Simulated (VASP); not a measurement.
Calculation: PBE GGA, VASP's PBE PAW potentials (set 64) (plane waves; VASP 6.6.1).

A VASP calculation is set up with these files.

**KPOINTS**
```
Automatic
0
gamma
 10 10 8
0 0 0
```

**INCAR**
```
ALGO = Normal
EDIFF = 1E-6
ENCUT = 520
GGA = PE
ISIF = 2
ISMEAR = 1
LASPH = .TRUE.
LCHARG = .FALSE.
LMAXMIX = 4
LREAL = .FALSE.
LWAVE = .FALSE.
NELM = 100
PREC = Accurate
SIGMA = 0.1
SYSTEM = ZrB2
```

### POSCAR
```
ZrB2
1
    1.5817500000    -2.7672120000     0.0000000000
    1.5817500000     2.7672120000     0.0000000000
    0.0000000000     0.0000000000     3.5391650000
Zr B
1 2
Direct
  0.0000000000   0.0000000000   0.0000000000
  0.3333330000   0.6666670000   0.5000000000
  0.6956190000   0.3622850000   0.5000000000
```

POTCAR, in this order: Zr_sv B (PBE.64 set). Program: vasp_std.

The resulting files:

### OSZICAR
```
       N       E                     dE             d eps       ncg     rms          rms(c)
DAV:   1     0.110300362065E+03    0.11030E+03   -0.98837E+03  6760   0.138E+03
DAV:   2    -0.220060202553E+02   -0.13231E+03   -0.12771E+03  7927   0.335E+02
DAV:   3    -0.274808343698E+02   -0.54748E+01   -0.54033E+01 10957   0.599E+01
DAV:   4    -0.275983758152E+02   -0.11754E+00   -0.11740E+00  8574   0.814E+00
DAV:   5    -0.276020707667E+02   -0.36950E-02   -0.36948E-02 10556   0.103E+00    0.214E+01
DAV:   6    -0.249400874656E+02    0.26620E+01   -0.79428E+00  8271   0.199E+01    0.862E+00
DAV:   7    -0.249107408162E+02    0.29347E-01   -0.90205E-01 10390   0.619E+00    0.308E+00
DAV:   8    -0.249117268177E+02   -0.98600E-03   -0.96012E-02  8131   0.287E+00    0.794E-01
DAV:   9    -0.249090301983E+02    0.26966E-02   -0.16330E-02  8542   0.106E+00    0.141E-01
DAV:  10    -0.249089961489E+02    0.34049E-04   -0.86330E-04  8830   0.275E-01    0.431E-02
DAV:  11    -0.249090097181E+02   -0.13569E-04   -0.32379E-05  9042   0.680E-02    0.135E-02
DAV:  12    -0.249090096095E+02    0.10856E-06   -0.19332E-06  6282   0.150E-02
   1 F= -.24909010E+02 E0= -.24909099E+02  d E =0.268502E-03
```

### OUTCAR
```
------------------------ aborting loop because EDIFF is reached ----------------------------------------
  FORCE on cell =-STRESS in cart. coord.  units (eV):
  Direction    XX          YY          ZZ          XY          YZ          ZX
  --------------------------------------------------------------------------------------
  Total        0.4784035     -0.6394241      0.0853882      0.1511335      0.0000000      0.0000000
  in kB       24.7396669    -33.0665190      4.4156787      7.8155645      0.0000000      0.0000000
  external PRESSURE =      -1.3037245 kB  Pullay stress =       0.0000000 kB
  volume of cell :       30.98
      direct lattice vectors                 reciprocal lattice vectors
     1.581750000 -2.767212000  0.000000000     0.316105579 -0.180687277  0.000000000
     1.581750000  2.767212000  0.000000000     0.316105579  0.180687277  0.000000000
     0.000000000  0.000000000  3.539165000     0.000000000  0.000000000  0.282552523
 POSITION                                       TOTAL-FORCE (eV/Angst)
 -----------------------------------------------------------------------------------
      0.00000      0.00000      0.00000         0.598108      0.032266      0.000000
      1.58175      0.92241      1.76958         0.784258     -0.112998      0.000000
      1.67334     -0.92241      1.76958        -1.382367      0.080732      0.000000
 -----------------------------------------------------------------------------------
    total drift:                                0.000086      0.000006      0.000000
  FREE ENERGIE OF THE ION-ELECTRON SYSTEM (eV)
  ---------------------------------------------------
  free  energy   TOTEN  =       -24.9090096095 eV

  energy  without entropy=      -24.9092781113  energy(sigma->0) =      -24.90909911
```
(Selected blocks of OUTCAR.)

The compound is ZrB2 in the AlB2 type structure. The cell was not relaxed at this level, atoms are displaced from their ideal sites.
